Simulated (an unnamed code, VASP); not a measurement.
# Cross-check of Ta20F (Ta(100)-p(2x2)-F, top site) between VASP and the unnamed code, part 3 of 3

One calculation is typed for both programs; each brings its own data sets. How far apart do they land? Of the first pair: The structure shown is the start of the unnamed-code relaxation below; VASP solves that cell, so the two are compared at the walk's first step.

VASP 6.6.1 and the unnamed code.

So far. Step 4 (Differences): The forces differ by 7.6 meV/Å r.m.s., which is 0.9 % of the r.m.s. force of 0.847 eV/Å (both taken over all components). Where the cell holds vacuum, a pressure given here is an average over it and none of the material. Step 5 (unnamed code: relaxation, PBE): This is the run of step 2 again, met here at its other cell.

**6. VASP: single point, PBE, relaxed atoms in a fixed cell, pair 2**

Level of this step: PBE; plane waves and PAW (Ta_pv, F) (VASP).

The same cell, functional, mesh and smearing now go to VASP, with its own data sets.

The input, INCAR:

```
SYSTEM = Ta20F
PREC = Accurate
ENCUT = 520
EDIFF = 1E-06
NELM = 120
ISMEAR = -1
SIGMA = 0.1
LREAL = .FALSE.
ALGO = Normal
GGA = PE
NBANDS = 140
LASPH = .TRUE.
LORBIT = 11
LWAVE = .FALSE.
LCHARG = .FALSE.
ISIF = 2
LDIPOL = .TRUE.
IDIPOL = 3
DIPOL = 0.5 0.5 0.464
LVHAR = .TRUE.
GGA_COMPAT = .FALSE.
NELMDL = -8
KPAR = 4
```

The input, POSCAR:

```
Ta20F
1.0
    6.6200000000      0.0000000000      0.0000000000
    0.0000000000      6.6200000000      0.0000000000
    0.0000000000      0.0000000000     25.9349548592
Ta F
20 1
Direct
    0.0000000000      0.0000000000      0.3277430035
    0.0000000000      0.5000000000      0.3277430035
    0.5000000000      0.0000000000      0.3277430035
    0.5000000000      0.5000000000      0.3277430035
    0.2500000000      0.2500000000      0.3915564941
    0.2500000000      0.7500000000      0.3915564941
    0.7500000000      0.2500000000      0.3915564941
    0.7500000000      0.7500000000      0.3915564941
    0.0000000000      0.0000000000      0.4554989284
    0.0000000000      0.5000000000      0.4560992738
    0.5000000000      0.0000000000      0.4560992738
    0.5000000000      0.5000000000      0.4555974740
    0.2479681534      0.2479681534      0.5213234563
    0.2479681534      0.7520318466      0.5213234563
    0.7520318466      0.2479681534      0.5213234563
    0.7520318466      0.7520318466      0.5213234563
    0.0000000000      0.0000000000      0.5862891472
    0.0000000000      0.5000000000      0.5758805558
    0.5000000000      0.0000000000      0.5758805558
    0.5000000000      0.5000000000      0.5742986753
    0.0000000000      0.0000000000      0.6599840310
```

The input, KPOINTS:

```
Automatic mesh
0
Gamma
4 4 1
0 0 0
```

PAW data sets: Ta_pv and F (PBE family, release 64).

On the command line:

```
mpirun -np 4 vasp_std
```

The program printed:

```text
[banner, memory and clock lines left out]
running    4 mpi-ranks, on    1 nodes
[...]
[... a notice as in an earlier step ...]

 LDA part: xc-table for (Slater+PW92), standard interpolation
 POSCAR, INCAR and KPOINTS ok, starting setup
[...]
entering main loop
       N       E                     dE             d eps       ncg     rms          rms(c)
DAV:   1     0.195898216713E+04    0.19590E+04   -0.12426E+05  2112   0.139E+03
DAV:   2    -0.135948425719E+03   -0.20949E+04   -0.20467E+04  1956   0.374E+02
DAV:   3    -0.247461391461E+03   -0.11151E+03   -0.10710E+03  2004   0.724E+01
DAV:   4    -0.254192994532E+03   -0.67316E+01   -0.65702E+01  2248   0.144E+01
[...]
DAV:  36    -0.228807541375E+03   -0.13235E-05   -0.62002E-08  1080   0.429E-04    0.339E-04
DAV:  37    -0.228807542383E+03   -0.10076E-05   -0.28180E-08  1072   0.307E-04    0.302E-04
DAV:  38    -0.228807543345E+03   -0.96286E-06   -0.48229E-08  1104   0.305E-04
   1 F= -.22880754E+03 E0= -.22845426E+03  d E =-.706559E+00
```

OUTCAR, selected parts (step 6):

```text
  Total      -13.8266193    -13.8266193     -8.7002649      0.0000000      0.0000000      0.0000000
  in kB      -19.4905956    -19.4905956    -12.2642666      0.0000000      0.0000000      0.0000000
  external PRESSURE =     -17.0818193 kB  Pullay stress =       0.0000000 kB

 POSITION                                       TOTAL-FORCE (eV/Angst)
 -----------------------------------------------------------------------------------
      0.00000      0.00000      8.50000        -0.000000      0.000000      1.303532
      0.00000      3.31000      8.50000        -0.000000      0.000000      1.388180
      3.31000      0.00000      8.50000        -0.000000      0.000000      1.388180
      3.31000      3.31000      8.50000        -0.000000     -0.000000      1.391567
      1.65500      1.65500     10.15500        -0.003661     -0.003661     -1.378501
      1.65500      4.96500     10.15500        -0.003661      0.003661     -1.378501
      4.96500      1.65500     10.15500         0.003661     -0.003661     -1.378501
      4.96500      4.96500     10.15500         0.003661      0.003661     -1.378501
      0.00000      0.00000     11.81334        -0.000000      0.000000     -0.001683
      0.00000      3.31000     11.82891        -0.000000      0.000000     -0.000564
      3.31000      0.00000     11.82891        -0.000000      0.000000     -0.000564
      3.31000      3.31000     11.81590        -0.000000      0.000000     -0.003551
      1.64155      1.64155     13.52050        -0.002356     -0.002356      0.005919
      1.64155      4.97845     13.52050        -0.002356      0.002356      0.005919
[...]
-----------------------------------------------------------------------------------
    total drift:                                0.000000      0.000000     -0.000832

  FREE ENERGIE OF THE ION-ELECTRON SYSTEM (eV)
  ---------------------------------------------------
  free  energy   TOTEN  =      -228.8075433455 eV

  energy  without entropy=     -228.1009843202  energy(sigma->0) =     -228.45426383

[... 2 parts as in an earlier step ...]

[... 1 further part left out ...]
[key lines of the parts left out:]
E-fermi :  -0.7969
```

**7. Comparison**

What differs besides the data sets and the points named for the pairs above, as far as they apply: the data sets hold 267 valence electrons in the unnamed code (on its default PAW (the set named soft_2) files) and 227 in VASP. Total energies have different zeros and are not compared.

The two programs side by side:

```csv
quantity,unnamed code,VASP,difference
"work function, lower of the two faces (eV)",3.98,3.98,0.00
"work function, higher of the two faces (eV)",4.34,4.35,-0.01
```

Forces on 10 of the 21 atoms, those with the largest forces and the largest differences (eV/Å; atoms numbered as in POSCAR):

```csv
atom,"unnamed code x, y, z","VASP x, y, z"
Ta2,"0.000, 0.000, 1.388","0.000, 0.000, 1.388"
Ta3,"0.000, 0.000, 1.388","0.000, 0.000, 1.388"
Ta4,"0.000, 0.000, 1.392","0.000, 0.000, 1.392"
Ta5,"-0.004, -0.004, -1.369","-0.004, -0.004, -1.379"
Ta6,"-0.004, 0.004, -1.369","-0.004, 0.004, -1.379"
Ta7,"0.004, -0.004, -1.369","0.004, -0.004, -1.379"
Ta8,"0.004, 0.004, -1.369","0.004, 0.004, -1.379"
Ta17,"0.000, 0.000, 0.000","0.000, 0.000, -0.185"
Ta18,"0.000, 0.000, 0.000","0.000, 0.000, 0.010"
F21,"0.000, 0.000, 0.001","0.000, 0.000, 0.180"
```

The forces differ by 33 meV/Å r.m.s., which is 6.6 % of the r.m.s. force of 0.491 eV/Å (both taken over all components). Where the cell holds vacuum, a pressure given here is an average over it and none of the material.

**8. Results**

```yaml
r_m_s_force_difference_single_point_pbe_start_cell_pair_1: 0.90 % of the r.m.s. force
r_m_s_force_difference_single_point_pbe_relaxed_atoms_in_a_fixed_cell_pair_2: 6.6 % of the r.m.s. force
```

What this shows: The r.m.s. force difference is 6.6 % of the r.m.s. force (single point, PBE, relaxed atoms in a fixed cell, pair 2), beyond the 3 % picked in this series as the mark of a large difference. The data sets hold unlike numbers of valence electrons (267 in the unnamed code and 227 in VASP), so part of the differences may come from the potentials. What causes the difference of the single point, PBE, relaxed atoms in a fixed cell, pair 2 pair stays open here. Such differences can come from data sets, numerical settings and the points named under the comparisons, not from the functional's error against experiment.

[Lines on the potential files, build, host, timing and source positions are cut from VASP's logs without a mark.]

[Logs are printed without paths, hosts, clocks, repeated set-up lines and the standing remarks that a program may print on its own settings, such as how far it seeks lower states.]

[Hosts, paths, dates, database ids (printed as entryN), source tags and the programs' standing remarks are cut or masked in the printed files.]

[VASP runs that did not converge can be left out without a line of their own.]
